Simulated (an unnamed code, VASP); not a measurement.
# TiSeS: VASP beside the unnamed code

Aim: how closely do two programs agree when they are given the same cell, functional and k mesh? The cell is taken from a series of runs on this material, whose earlier steps may have relaxed, scaled, displaced or heated it; both programs get it as it stands.

Method: plane waves, with VASP 6.6.1 beside it; PBEsol, in the unnamed code.

## Step 1: The starting structure

The cell holds 3 atoms: 1 Ti, 1 S and 1 Se. Cell: a = 3.410 Å, b = 3.410 Å, c = 30.000 Å, α = 90.0°, β = 90.0°, γ = 120.0°. Vacuum lies along c.

## Step 2: VASP: zone-centre phonons, PBEsol

Second derivatives magnify differences that forces hide, and they need a tight electronic threshold.

Lines of VASP's logs that name or quote its potential files are left out.

INCAR

```
SYSTEM = TiSeS
PREC = Accurate
ENCUT = 500
EDIFF = 1E-08
NELM = 120
ISMEAR = 1
SIGMA = 0.2
LREAL = .FALSE.
ALGO = Normal
GGA = PS
NBANDS = 18
LASPH = .TRUE.
LORBIT = 11
LWAVE = .FALSE.
LCHARG = .FALSE.
ISIF = 2
IBRION = 8
GGA_COMPAT = .FALSE.
NELMDL = -8
KPAR = 2
```

POSCAR

```
TiSeS
1.0
    3.4099453813      0.0000000000      0.0000000000
   -1.7049726907      2.9530993257      0.0000000000
    0.0000000000      0.0000000000     30.0000000000
Ti S Se
1 1 1
Direct
    0.0000000000      0.0000000000      0.3353131118
    0.3333333333      0.6666666667      0.3801394222
    0.6666666667      0.3333333333      0.2812141327
```

KPOINTS

```
Automatic mesh
0
Gamma
15 15 1
0 0 0
```

PAW data sets: Ti_sv, S and Se (PBE family, release 64).

The run is started by

```
mpirun -np 2 vasp_std
```

Numbers of over 12 decimals in the logs are rounded to 6 here.

Output:

```text
[banner, memory and clock lines left out]
running    2 mpi-ranks, on    1 nodes
 distrk:  each k-point on    1 cores,    2 groups
 distr:  one band on    1 cores,    1 groups

 POSCAR found type information on POSCAR TiS Se
 POSCAR found :  3 types and       3 ions
|                                                                             |
|               ----> ADVICE to this user running VASP <----                  |
|                                                                             |
|     You enforced a specific xc type in the INCAR file but a different       |
|     [... a line on the potential file left out ...]
|     I HOPE YOU KNOW WHAT YOU ARE DOING!                                     |
|                                                                             |

 LDA part: xc-table for (Slater+PW92), standard interpolation
 POSCAR, INCAR and KPOINTS ok, starting setup
 FFT: planning ... GRIDC
 FFT: planning ... GRID_SOFT
 FFT: planning ... GRID
 WAVECAR not read
 entering main loop
       N       E                     dE             d eps       ncg     rms          rms(c)
DAV:   1     0.170748005772E+03    0.17075E+03   -0.10456E+04  1204   0.972E+02
DAV:   2     0.206228184806E+01   -0.16869E+03   -0.16488E+03  1294   0.238E+02
DAV:   3    -0.224097251046E+02   -0.24472E+02   -0.24389E+02  1720   0.857E+01
DAV:   4    -0.234352819991E+02   -0.10256E+01   -0.10234E+01  1356   0.170E+01
DAV:   5    -0.235258648182E+02   -0.90583E-01   -0.90558E-01  1548   0.388E+00
DAV:   6    -0.235267117695E+02   -0.84695E-03   -0.84690E-03  1384   0.495E-01
DAV:   7    -0.235267437234E+02   -0.31954E-04   -0.31953E-04  1566   0.781E-02
DAV:   8    -0.235267439737E+02   -0.25030E-06   -0.25034E-06  1398   0.824E-03    0.139E+01
DAV:   9    -0.214745512290E+02    0.20522E+01   -0.30679E+01  1198   0.452E+01    0.102E+01
DAV:  10    -0.207135374426E+02    0.76101E+00   -0.20691E+01  1308   0.333E+01    0.592E+00
DAV:  11    -0.203058039177E+02    0.40773E+00   -0.41395E+00  1054   0.162E+01    0.218E+00
DAV:  12    -0.202543793635E+02    0.51425E-01   -0.29315E-01  1088   0.437E+00    0.762E-01
DAV:  13    -0.202502608105E+02    0.41186E-02   -0.17955E-02  1220   0.101E+00    0.454E-01
DAV:  14    -0.202491164010E+02    0.11444E-02   -0.39504E-03  1156   0.422E-01    0.271E-01
[...]
DAV:  27    -0.202487560145E+02   -0.27650E-05   -0.21822E-07  1294   0.326E-03    0.702E-04
DAV:  28    -0.202487583357E+02   -0.23212E-05   -0.75240E-08  1110   0.156E-03    0.448E-04
DAV:  29    -0.202487591628E+02   -0.82712E-06   -0.11151E-08  1016   0.476E-04    0.139E-04
DAV:  30    -0.202487595441E+02   -0.38131E-06   -0.26783E-09   900   0.218E-04    0.295E-04
DAV:  31    -0.202487596880E+02   -0.14384E-06   -0.23462E-09   846   0.266E-04    0.676E-05
DAV:  32    -0.202487597326E+02   -0.44619E-07    0.91731E-11   744   0.107E-04    0.625E-05
DAV:  33    -0.202487597554E+02   -0.22781E-07    0.30981E-10   680   0.555E-05    0.240E-05
DAV:  34    -0.202487597609E+02   -0.55406E-08    0.41039E-10   642   0.386E-05
   1 F= -.20248760E+02 E0= -.20249053E+02  d E =0.880433E-03
 Linear response reoptimize wavefunctions to high precision
DAV:   1    -0.202487597629E+02   -0.19659E-08    0.45208E-10   752   0.206E-05
DAV:   2    -0.202487597629E+02    0.29104E-10    0.46045E-10   648   0.742E-06
 Linear response DOF=           6
 Linear response progress:
  Degree of freedom:   1/  6
       N       E                     dE             d eps       ncg     rms          rms(c)
RMM:   1    -0.713300903550E+00   -0.71330E+00    0.12640E+01  4073   0.134E+02
RMM:   2    -0.684656713688E+00    0.28644E-01   -0.32835E-01  7163   0.470E+00    0.239E-01
RMM:   3    -0.681996379860E+00    0.26603E-02   -0.24280E-02  8197   0.104E+00    0.123E-01
[...]
RMM:   5    -0.787566861261E+00   -0.76231E-04   -0.20229E-03  2024   0.281E-01    0.475E-02
RMM:   6    -0.788259497589E+00   -0.69264E-03   -0.68995E-04  2359   0.123E-01    0.204E-02
RMM:   7    -0.788655669691E+00   -0.39617E-03   -0.13140E-04  2189   0.540E-02    0.517E-03
RMM:   8    -0.788695674736E+00   -0.40005E-04   -0.50509E-05  2468   0.273E-02    0.217E-03
RMM:   9    -0.788722222277E+00   -0.26548E-04   -0.12552E-05  2447   0.128E-02    0.788E-04
RMM:  10    -0.788736340755E+00   -0.14118E-04   -0.28815E-06  2505   0.725E-03    0.505E-04
RMM:  11    -0.788752396412E+00   -0.16056E-04   -0.10479E-06  2338   0.406E-03    0.240E-04
RMM:  12    -0.788760527757E+00   -0.81313E-05   -0.18903E-07  2224   0.285E-03    0.311E-04
RMM:  13    -0.788752881234E+00    0.76465E-05    0.77632E-07  2371   0.183E-03    0.110E-04
RMM:  14    -0.788754766632E+00   -0.18854E-05   -0.17244E-07  2287   0.131E-03    0.836E-05
RMM:  15    -0.788752051256E+00    0.27154E-05    0.11460E-07  2330   0.983E-04    0.565E-05
RMM:  16    -0.788752850875E+00   -0.79962E-06    0.21260E-07  2386   0.729E-04    0.304E-05
RMM:  17    -0.788754004122E+00   -0.11532E-05   -0.15747E-06  2370   0.561E-04    0.203E-05
RMM:  18    -0.788753908454E+00    0.95667E-07    0.10601E-06  2534   0.414E-04    0.116E-05
[...]
RMM:  22    -0.788753728042E+00   -0.32911E-07    0.40798E-07  2561   0.197E-04    0.401E-06
RMM:  23    -0.788753731365E+00   -0.33225E-08    0.24360E-07  2555   0.171E-04    0.716E-06
[...]
RMM:   9    -0.999131945624E-01   -0.19753E-05   -0.54174E-06 10627   0.305E-03    0.219E-04
RMM:  10    -0.999131790465E-01    0.15516E-07    0.37423E-06 10804   0.161E-03    0.111E-04
RMM:  11    -0.999132312049E-01   -0.52158E-07   -0.43652E-06 10877   0.886E-04    0.921E-05
RMM:  12    -0.999129033577E-01    0.32785E-06    0.17110E-08 10890   0.475E-04    0.522E-05
RMM:  13    -0.999128254986E-01    0.77859E-07   -0.18126E-06 10742   0.279E-04    0.190E-05
RMM:  14    -0.999128485982E-01   -0.23100E-07   -0.29410E-07 10953   0.158E-04    0.104E-05
RMM:  15    -0.999128976536E-01   -0.49055E-07   -0.41195E-07 10833   0.952E-05    0.455E-06
RMM:  16    -0.999129126988E-01   -0.15045E-07   -0.42754E-08 11104   0.579E-05    0.114E-06
RMM:  17    -0.999129213642E-01   -0.86655E-08   -0.12389E-07 10658   0.378E-05    0.167E-06
RMM:  18    -0.999129278817E-01   -0.65175E-08   -0.66575E-09 10839   0.267E-05    0.121E-06
 first order change of Fermi-energy   0.34122E-03
 force on displaced ion       2 direction 1 :  -4.887   0.001   0.002
 Linear response progress:
  Degree of freedom:   4/  6
       N       E                     dE             d eps       ncg     rms          rms(c)
RMM:   1    -0.166234086339E+00   -0.16623E+00   -0.15436E-01  2401   0.207E+00
RMM:   2    -0.148724566649E+00    0.17510E-01   -0.12071E-02  1977   0.606E-01    0.191E-01
RMM:   3    -0.149058649173E+00   -0.33408E-03   -0.17662E-03  1840   0.314E-01    0.164E-01
RMM:   4    -0.148969013886E+00    0.89635E-04   -0.64044E-04  1863   0.224E-01    0.712E-02
RMM:   5    -0.149100148181E+00   -0.13113E-03   -0.31065E-04  2048   0.103E-01    0.326E-02
RMM:   6    -0.149135845368E+00   -0.35697E-04   -0.10422E-04  2232   0.576E-02    0.168E-02
RMM:   7    -0.149102291668E+00    0.33554E-04   -0.27616E-05  2386   0.290E-02    0.778E-03
RMM:   8    -0.149091814403E+00    0.10477E-04   -0.73125E-06  2298   0.150E-02    0.211E-03
RMM:   9    -0.149100208059E+00   -0.83937E-05   -0.53246E-06  2403   0.713E-03    0.209E-03
RMM:  10    -0.149097568035E+00    0.26400E-05    0.28566E-07  2384   0.395E-03    0.567E-04
RMM:  11    -0.149095990094E+00    0.15779E-05   -0.48820E-06  2420   0.201E-03    0.214E-04
RMM:  12    -0.149095075699E+00    0.91440E-06   -0.97328E-07  2438   0.102E-03    0.147E-04
RMM:  13    -0.149094441795E+00    0.63390E-06   -0.21075E-06  2214   0.776E-04    0.245E-04
RMM:  14    -0.149094158352E+00    0.28344E-06   -0.25331E-07  2284   0.520E-04    0.431E-05
RMM:  15    -0.149093709149E+00    0.44920E-06    0.12786E-07  2404   0.293E-04    0.284E-05
RMM:  16    -0.149093638323E+00    0.70825E-07   -0.19902E-07  2408   0.183E-04    0.342E-05
RMM:  17    -0.149093605675E+00    0.32649E-07    0.47329E-08  2425   0.109E-04    0.219E-05
RMM:  18    -0.149093600696E+00    0.49782E-08    0.84429E-11  2428   0.797E-05    0.602E-06
 first order change of Fermi-energy  -0.98162E+00
 force on displaced ion       2 direction 3 :  -0.000   0.000  -9.500
 Linear response progress:
  Degree of freedom:   5/  6
       N       E                     dE             d eps       ncg     rms          rms(c)
RMM:   1    -0.788009498091E-01   -0.78801E-01   -0.20895E-02 10000   0.138E+00
RMM:   2    -0.734325778426E-01    0.53684E-02   -0.50402E-03  7873   0.372E-01    0.722E-02
RMM:   3    -0.737703850907E-01   -0.33781E-03   -0.13580E-03  9345   0.137E-01    0.425E-02
RMM:   4    -0.741719881965E-01   -0.40160E-03   -0.29757E-04  9227   0.775E-02    0.804E-03
RMM:   5    -0.741564587887E-01    0.15529E-04   -0.89616E-05 10037   0.344E-02    0.496E-03
RMM:   6    -0.741566291468E-01   -0.17036E-06   -0.16110E-05  9929   0.153E-02    0.246E-03
RMM:   7    -0.741599333749E-01   -0.33042E-05   -0.28941E-06  9695   0.825E-03    0.211E-03
RMM:   8    -0.741623471209E-01   -0.24137E-05   -0.22518E-06  9664   0.458E-03    0.752E-04
RMM:   9    -0.741641386491E-01   -0.17915E-05    0.62213E-07 10707   0.238E-03    0.223E-04
RMM:  10    -0.741645871038E-01   -0.44845E-06    0.24826E-07 10822   0.110E-03    0.109E-04
RMM:  11    -0.741649328854E-01   -0.34578E-06    0.10436E-07 10942   0.589E-04    0.314E-05
RMM:  12    -0.741649086280E-01    0.24257E-07    0.71074E-08 11016   0.312E-04    0.192E-05
RMM:  13    -0.741649242970E-01   -0.15669E-07   -0.10482E-08 10835   0.177E-04    0.566E-06
RMM:  14    -0.741649218027E-01    0.24942E-08   -0.21819E-08 11082   0.993E-05    0.574E-06
 first order change of Fermi-energy   0.39089E-03
 force on displaced ion       3 direction 1 :  -2.849  -0.000  -0.002
 Linear response progress:
  Degree of freedom:   6/  6
       N       E                     dE             d eps       ncg     rms          rms(c)
RMM:   1    -0.132495250484E+00   -0.13250E+00   -0.30862E-03  2363   0.156E+00
RMM:   2    -0.125825211029E+00    0.66700E-02   -0.49867E-03  1948   0.381E-01    0.118E-01
RMM:   3    -0.126025255415E+00   -0.20004E-03   -0.95647E-04  2037   0.159E-01    0.907E-02
RMM:   4    -0.126182762146E+00   -0.15751E-03   -0.43953E-04  2081   0.144E-01    0.614E-02
RMM:   5    -0.126249220289E+00   -0.66458E-04   -0.14104E-04  2012   0.726E-02    0.155E-02
RMM:   6    -0.126225852251E+00    0.23368E-04   -0.54964E-05  2337   0.378E-02    0.807E-03
RMM:   7    -0.126224828812E+00    0.10234E-05   -0.12911E-05  2445   0.182E-02    0.593E-03
RMM:   8    -0.126222979954E+00    0.18489E-05   -0.56149E-06  2378   0.917E-03    0.264E-03
RMM:   9    -0.126228274154E+00   -0.52942E-05   -0.69292E-06  2400   0.505E-03    0.104E-03
RMM:  10    -0.126228835638E+00   -0.56148E-06    0.38740E-06  2443   0.262E-03    0.487E-04
RMM:  11    -0.126228939588E+00   -0.10395E-06   -0.13831E-06  2426   0.151E-03    0.154E-04
RMM:  12    -0.126228607911E+00    0.33168E-06   -0.71532E-07  2411   0.799E-04    0.188E-04
RMM:  13    -0.126228750838E+00   -0.14293E-06   -0.10467E-06  2393   0.468E-04    0.643E-05
RMM:  14    -0.126228984290E+00   -0.23345E-06   -0.11782E-07  2325   0.331E-04    0.708E-05
RMM:  15    -0.126229086269E+00   -0.10198E-06   -0.37358E-07  2464   0.170E-04    0.673E-05
RMM:  16    -0.126229260973E+00   -0.17470E-06    0.13535E-08  2267   0.130E-04    0.259E-05
RMM:  17    -0.126229319518E+00   -0.58544E-07   -0.14350E-07  2382   0.819E-05    0.141E-05
RMM:  18    -0.126229336569E+00   -0.17051E-07    0.22158E-08  2405   0.506E-05    0.326E-06
RMM:  19    -0.126229345598E+00   -0.90289E-08   -0.51426E-08  2477   0.331E-05    0.745E-06
 first order change of Fermi-energy  -0.49480E+00
 force on displaced ion       3 direction 3 :  -0.000   0.000  -9.449
 Linear response finished
```

Hardware: 2 MPI ranks of Intel Xeon Platinum 8488C (Sapphire Rapids), shared host.

OUTCAR, selected parts (step 2):

```text
ion  position               nearest neighbor table
   1  0.000  0.000  0.335-   2 2.38   2 2.38   2 2.38   3 2.55   3 2.55   3 2.55
   2  0.333  0.667  0.380-   1 2.38   1 2.38   1 2.38
   3  0.667  0.333  0.281-   1 2.55   1 2.55   1 2.55

  LATTYP: Found a hexagonal cell.
 ALAT       =     3.4099453813
 C/A-ratio  =     8.7977948751

 Subroutine GETGRP returns: Found  6 space group operations
 (whereof  6 operations were pure point group operations)

The static configuration has the point symmetry C_3v.

 Found     27 irreducible k-points:

   k-points           NKPTS =     27   k-points in BZ     NKDIM =     27   number of bands    NBANDS=     18

   dimension x,y,z NGX =    28 NGY =   28 NGZ =  224
   dimension x,y,z NGXF=    56 NGYF=   56 NGZF=  448

   ENCUT  =  500.0 eV  36.75 Ry    6.06 a.u.   6.22  6.22 54.70*2*pi/ulx,y,z

   NELECT =      24.0000    total number of electrons

 k-points in reciprocal lattice and weights: Automatic mesh
   0.00000000  0.00000000  0.00000000       0.004
   0.06666667 -0.00000000  0.00000000       0.027
   0.13333333  0.00000000  0.00000000       0.027
   0.20000000  0.00000000  0.00000000       0.027
   0.26666667  0.00000000  0.00000000       0.027
   0.33333333 -0.00000000  0.00000000       0.027
   0.40000000  0.00000000  0.00000000       0.027
   0.46666667 -0.00000000  0.00000000       0.027
   0.06666667  0.06666667  0.00000000       0.027
[...]
0.33333333  0.26666667  0.00000000       0.053
   0.33333333  0.33333333  0.00000000       0.009

 average (electrostatic) potential at core
       1 -84.6751       2 -94.6739       3 -61.0590

  Total        0.0259204      0.0259204      0.0490901     -0.0000000     -0.0000000     -0.0000000
  in kB        0.1374691      0.1374691      0.2603502     -0.0000000     -0.0000000     -0.0000000
  external PRESSURE =       0.1784294 kB  Pullay stress =       0.0000000 kB

  energy-cutoff  :      500.00
  volume of cell :      302.10
      direct lattice vectors                 reciprocal lattice vectors
     3.409945381  0.000000000  0.000000000     0.293259829  0.169313641  0.000000000
    -1.704972691  2.953099326  0.000000000     0.000000000  0.338627283  0.000000000
     0.000000000  0.000000000 30.000000000     0.000000000  0.000000000  0.033333333

 POSITION                                       TOTAL-FORCE (eV/Angst)
 -----------------------------------------------------------------------------------
      0.00000      0.00000     10.05939         0.000000      0.000000      0.006808
     -0.00000      1.96873     11.40418        -0.000000     -0.000000      0.019503
      1.70497      0.98437      8.43642         0.000000      0.000000     -0.026312
 -----------------------------------------------------------------------------------
    total drift:                                0.000000     -0.000000     -0.000276

 Eigenvectors and eigenvalues of the dynamical matrix
 ----------------------------------------------------

   1 f  =   11.133106 THz    69.951366 2PiTHz  371.360433 cm-1    46.042805 meV
             X         Y         Z           dx          dy          dz
      0.000000  0.000000 10.059393    -0.000000    0.000000    0.744566
     -0.000000  1.968733 11.404183    -0.000000    0.000000   -0.646131
      1.704973  0.984366  8.436424     0.000000   -0.000000   -0.167740

   2 f  =    7.366861 THz    46.287350 2PiTHz  245.732019 cm-1    30.466874 meV
             X         Y         Z           dx          dy          dz
      0.000000  0.000000 10.059393    -0.000000   -0.000000   -0.380269
     -0.000000  1.968733 11.404183    -0.000000   -0.000000   -0.617054
      1.704973  0.984366  8.436424     0.000000    0.000000    0.688941

   3 f  =    6.945994 THz    43.642965 2PiTHz  231.693407 cm-1    28.726308 meV
             X         Y         Z           dx          dy          dz
      0.000000  0.000000 10.059393    -0.371265    0.236957   -0.000000
     -0.000000  1.968733 11.404183     0.735218   -0.469247   -0.000000
      1.704973  0.984366  8.436424    -0.179364    0.114478    0.000000

   4 f  =    6.945994 THz    43.642965 2PiTHz  231.693407 cm-1    28.726308 meV
             X         Y         Z           dx          dy          dz
      0.000000  0.000000 10.059393     0.236957    0.371265   -0.000000
     -0.000000  1.968733 11.404183    -0.469247   -0.735218   -0.000000
      1.704973  0.984366  8.436424     0.114478    0.179364   -0.000000

   5 f  =    3.807396 THz    23.922575 2PiTHz  127.001061 cm-1    15.746118 meV
             X         Y         Z           dx          dy          dz
      0.000000  0.000000 10.059393     0.598920   -0.382245   -0.000000
     -0.000000  1.968733 11.404183     0.163319   -0.104234    0.000000
      1.704973  0.984366  8.436424    -0.570251    0.363948   -0.000000

   6 f  =    3.807396 THz    23.922575 2PiTHz  127.001061 cm-1    15.746118 meV
             X         Y         Z           dx          dy          dz
      0.000000  0.000000 10.059393     0.382245    0.598920    0.000000
     -0.000000  1.968733 11.404183     0.104234    0.163319    0.000000
      1.704973  0.984366  8.436424    -0.363948   -0.570251    0.000000

   7 f/i=    0.000742 THz     0.004661 2PiTHz    0.024745 cm-1     0.003068 meV
             X         Y         Z           dx          dy          dz
      0.000000  0.000000 10.059393     0.447064    0.318326   -0.000000
     -0.000000  1.968733 11.404183     0.365867    0.260511   -0.000000
      1.704973  0.984366  8.436424     0.574323    0.408939   -0.000000

   8 f/i=    0.000742 THz     0.004661 2PiTHz    0.024745 cm-1     0.003068 meV
             X         Y         Z           dx          dy          dz
      0.000000  0.000000 10.059393    -0.318326    0.447064   -0.000000
     -0.000000  1.968733 11.404183    -0.260511    0.365867   -0.000000
      1.704973  0.984366  8.436424    -0.408939    0.574323   -0.000000

   9 f/i=    0.003159 THz     0.019851 2PiTHz    0.105385 cm-1     0.013066 meV
             X         Y         Z           dx          dy          dz
      0.000000  0.000000 10.059393     0.000000    0.000000    0.548651
     -0.000000  1.968733 11.404183     0.000000    0.000000    0.449176
      1.704973  0.984366  8.436424     0.000000    0.000000    0.705140

 ELASTIC MODULI CONTR FROM IONIC RELAXATION (kBar)
 Direction    XX          YY          ZZ          XY          YZ          ZX
 --------------------------------------------------------------------------------
 XX         -90.7687    -61.5112   -140.9178      0.0000     43.2832     -0.0000
 YY         -61.5112    -90.7687   -140.9178      0.0000    -43.2832      0.0000
 ZZ        -140.9178   -140.9178   -267.9668      0.0000     -0.0000      0.0000
 XY           0.0000      0.0000      0.0000    -14.6287      0.0000     39.5770
 YZ          43.2832    -43.2832     -0.0000      0.0000   -145.0752      0.0000
 ZX          -0.0000      0.0000      0.0000     39.5770      0.0000   -116.1608
 --------------------------------------------------------------------------------
```

This run has no spin polarisation, so a moment on Ti, if there is one, isn't seen. Energies printed during the response cycles are not total energies of the cell. The PAW data sets were made with PBE, which is usual practice but a small mismatch for other functionals.

(Continued in part 2 of 2.)

[Lines on the potential files, build, host, timing and source positions are cut from VASP's logs without a mark.]

[Logs are printed without paths, hosts, clocks, repeated set-up lines and the standing remarks that a program may print on its own settings, such as how far it seeks lower states.]

[Hosts, paths, dates, database ids (printed as entryN), source tags and the programs' standing remarks are cut or masked in the printed files.]

[VASP runs that did not converge can be left out without a line of their own.]
